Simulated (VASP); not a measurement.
A 63-atom supercell of GaSb (zinc blende) holds Ga vacancy in charge state +1. It is relaxed twice, with the total moment held at 0 and at 2 μB. Calculation: PBE GGA, VASP's PBE PAW potentials (set 64) (plane waves; VASP). Run with PREC = Normal, LREAL = Auto, ISYM = 0, NELECT = 252.0, EDIFF = 1E-5, 400 eV cut-off, 1×1×1 Γ-centred mesh, Gaussian smearing of 0.050 eV, potentials Ga Sb.

The cell is charged, with a uniform compensating background. The supercell is sampled at Γ alone, which is coarse: total energies, pressure and levels can be off, energies of defects by several tenths of an eV.

### Question
Which spin state lies lower, and by how much?

### Answer
The state with 0 μB lies lower, by 0.20 eV.

The cell is a supercell with a defect, built from GaSb (zinc blende).
